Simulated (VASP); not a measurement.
Computed with PBEsol GGA, VASP's PBE PAW potentials (set 64) (plane waves; VASP).

VASP input:

### POSCAR
```
Tb
1.0
  1.7800237004  -3.0830910493   0.0000000000
  1.7800237004   3.0830910493   0.0000000000
  0.0000000000   0.0000000000   5.5651245623
Tb
2
Cart
  1.7800237004   1.0276990718   1.3912811406
  1.7800237004  -1.0276990718   4.1738434217
```

**INCAR**
```
SYSTEM = Tb
PREC = Accurate; ENCUT = 400; LREAL = .FALSE.
LASPH = .TRUE.
EDIFF = 1E-8; NELM = 100; ALGO = Normal
LMAXMIX = 6
ISMEAR = 1; SIGMA = 0.1
GGA = PS
IBRION = 1; NSW = 30; ISIF = 2
EDIFFG = -0.001
LWAVE = .FALSE.; LCHARG = .FALSE.
```

KPOINTS:
```
Automatic mesh
0
Gamma
11 11 6
0 0 0
```

POTCAR, in this order: Tb_3 (PBE.64 set). Program: vasp_std.

Output

OSZICAR:
```
       N       E                     dE             d eps       ncg     rms          rms(c)
DAV:   1     0.356665979003E+02    0.35667E+02   -0.78854E+03  1672   0.102E+03
DAV:   2    -0.832585370854E+01   -0.43992E+02   -0.42765E+02  1874   0.225E+02
DAV:   3    -0.995486091095E+01   -0.16290E+01   -0.14412E+01  2183   0.270E+01
DAV:   4    -0.998554272271E+01   -0.30682E-01   -0.30345E-01  1895   0.388E+00
DAV:   5    -0.998641013237E+01   -0.86741E-03   -0.86627E-03  2261   0.500E-01    0.243E+01
DAV:   6    -0.998126549005E+01    0.51446E-02   -0.24077E-02  1886   0.127E+00    0.145E+01
DAV:   7    -0.998738914568E+01   -0.61237E-02   -0.42834E-02  1937   0.170E+00    0.230E-01
DAV:   8    -0.998696535112E+01    0.42379E-03   -0.24590E-03  1909   0.405E-01    0.597E-02
DAV:   9    -0.998695927834E+01    0.60728E-05   -0.22432E-04  2039   0.119E-01    0.310E-02
DAV:  10    -0.998695477171E+01    0.45066E-05   -0.28421E-05  1889   0.400E-02    0.326E-02
DAV:  11    -0.998695473741E+01    0.34304E-07   -0.32847E-06  1879   0.141E-02    0.211E-03
DAV:  12    -0.998695493105E+01   -0.19364E-06   -0.40841E-07  2130   0.517E-03    0.371E-03
DAV:  13    -0.998695483577E+01    0.95280E-07   -0.43435E-08  1815   0.154E-03    0.732E-04
DAV:  14    -0.998695483083E+01    0.49383E-08   -0.24779E-09  1057   0.465E-04
   1 F= -.99869548E+01 E0= -.99869571E+01  d E =-.998695E+01
```

File OUTCAR:
```
------------------------ aborting loop because EDIFF is reached ----------------------------------------
  FORCE on cell =-STRESS in cart. coord.  units (eV):
  Direction    XX          YY          ZZ          XY          YZ          ZX
  --------------------------------------------------------------------------------------
  Total       -0.0144238     -0.0144238     -0.0101982      0.0000000      0.0000000      0.0000000
  in kB       -0.3783330     -0.3783329     -0.2674964      0.0000000      0.0000000      0.0000000
  external PRESSURE =      -0.3413874 kB  Pullay stress =       0.0000000 kB
  volume of cell :       61.08
      direct lattice vectors                 reciprocal lattice vectors
     1.780023700 -3.083091049  0.000000000     0.280895136 -0.162174906  0.000000000
     1.780023700  3.083091049  0.000000000     0.280895136  0.162174906  0.000000000
     0.000000000  0.000000000  5.565124562     0.000000000  0.000000000  0.179690497
 POSITION                                       TOTAL-FORCE (eV/Angst)
 -----------------------------------------------------------------------------------
      1.78002      1.02770      1.39128        -0.000000      0.000000      0.000000
      1.78002     -1.02770      4.17384         0.000000      0.000000      0.000000
 -----------------------------------------------------------------------------------
    total drift:                                0.000000      0.000105     -0.000011
  FREE ENERGIE OF THE ION-ELECTRON SYSTEM (eV)
  ---------------------------------------------------
  free  energy   TOTEN  =        -9.9869548308 eV

  energy  without entropy=       -9.9869616324  energy(sigma->0) =       -9.98695710

 reached required accuracy - stopping structural energy minimisation
```
(Selected blocks of OUTCAR.)

### OUTCAR
```
 val. band max:        3.3247069371   @ k =   0.4545   0.0000   0.1667

 cond. band min:       3.3880105180   @ k =   0.3636  -0.0000   0.5000


 Fermi energy:         3.3862272015

 k-point     1 :       0.0000    0.0000    0.0000
  band No.  band energies     occupation
      1     -19.5585      2.00000
      2     -18.8293      2.00000
      3     -18.8293      2.00000
      4     -18.6898      2.00000
      5     -18.6898      2.00000
      6     -18.6287      2.00000
      7      -1.6793      2.00000
      8       1.1117      2.00000
      9       4.9974     -0.00000
     10       5.1014     -0.00000
     11       5.1014     -0.00000
     12       5.5099      0.00000
     13       5.8537      0.00000

 k-point     2 :       0.0909   -0.0000    0.0000
  band No.  band energies     occupation
      1     -19.5362      2.00000
      2     -18.8759      2.00000
      3     -18.8452      2.00000
      4     -18.7393      2.00000
      5     -18.6954      2.00000
      6     -18.6396      2.00000
      7      -1.4685      2.00000
      8       1.3126      2.00000
      9       4.6321     -0.00000
     10       4.6816     -0.00000
     11       5.3019     -0.00000
     12       5.6145      0.00000
     13       5.8680      0.00000

 k-point     3 :       0.1818    0.0000    0.0000
  band No.  band energies     occupation
      1     -19.4725      2.00000
      2     -19.0007      2.00000
      3     -18.8860      2.00000
      4     -18.8671      2.00000
      5     -18.7121      2.00000
      6     -18.6723      2.00000
      7      -0.8792      2.00000
      8       1.8195      2.00000
      9       3.9532     -0.00000
     10       3.9788     -0.00000
     11       5.1368     -0.00000
     12       5.7160      0.00000
     13       5.7210      0.00000

 k-point     4 :       0.2727    0.0000    0.0000
  band No.  band energies     occupation
      1     -19.3779      2.00000
      2     -19.1639      2.00000
      3     -19.0247      2.00000
...
```

The 4f electrons are frozen in the core of the lanthanide potential, so 4f levels and their magnetism are missing. The run is not spin-polarised. Tb is a metal: the band maximum and minimum printed above are only the mesh levels on either side of the Fermi energy, not the edges of a gap.

The compound is Tb in the hcp structure. It was relaxed first. The start is the result of an earlier pass.
